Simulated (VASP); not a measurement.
Input of a VASP 6.6.1 run:

File INCAR:

```
ALGO = Normal ; DIPOL = 0.5 0.5 0.500
EDIFF = 1E-6 ; ENCUT = 520
GGA = PE ; IDIPOL = 3
ISIF = 2 ; ISMEAR = 0
LASPH = True ; LCHARG = False
LDIPOL = True ; LREAL = False
LWAVE = False ; NBANDS = 16
NELM = 60 ; PREC = Accurate
SIGMA = 0.1
```

The input KPOINTS:

```
k-points
0
Gamma
  6 6 1
```

The input POSCAR:

```
Be2Ga
1.0
    3.7141624800      0.0000000000      0.0000000000
   -1.8570807700      3.2165593900      0.0000000000
    0.0000000000      0.0000000000     15.0000000000
Be Ga
2 1
Direct
    0.3333333300      0.6666666700      0.4758552600
    0.6666666700      0.3333333300      0.5241447400
    0.0000000000      0.0000000000      0.5000000000
```

Potentials or basis: VASP PAW PBE potentials, release 64 (Be, Ga_d).

Launch:

```bash
$ cat potpaw_PBE.64/Be/POTCAR potpaw_PBE.64/Ga_d/POTCAR > POTCAR
$ mpirun -np 1 vasp_std > vasp.out
```

**Question.** Predict the band gap on the k mesh.

**Answer.** None (metal or under the smearing width).

**Question.** Predict the largest force.

**Answer.** 1.084 eV/Å.

Forces in eV/Å, atoms in the order of the input:
```
Be   0.000  0.000  1.084
Be   0.000  0.000 -1.084
Ga   0.000  0.000  0.000
```

Cost: the PBE single point behind this (3 atoms in its input) took 20 s of wall time on one MPI rank of AMD EPYC 9R45 (Zen 5). The host was shared with other jobs, which can slow a run.
